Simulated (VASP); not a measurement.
Consider the following.

```
CELL_PARAMETERS angstrom
      0.00000     2.65578     2.65578
      2.65578     0.00000     2.65578
      2.65578     2.65578     0.00000
ATOMIC_POSITIONS crystal
  K  0.00000 0.00000 0.00000
  F  0.52824 0.52824 0.47176
```

Calculation: PBEsol GGA, VASP's PBE PAW potentials (set 64) (plane waves; VASP). Run with 600 eV cut-off, 8×8×8 Γ-centred mesh, Gaussian smearing of 0.050 eV, potentials K_sv F.

Q: Give the force on each atom (eV/Å).

A: 
```tsv
atom	Fx	Fy	Fz
K1	0.000	0.000	0.262
F2	0.000	0.000	-0.262
```

Q: Give the stress tensor in GPa (positive for a compressed cell).

A: 
```
-0.12   0.00   0.00
 0.00  -0.12   0.00
 0.00   0.00   1.14
```
The pressure is its mean diagonal, 0.30 GPa.

The compound is KF in the rock salt structure. This cell was strained or had an atom moved on purpose.
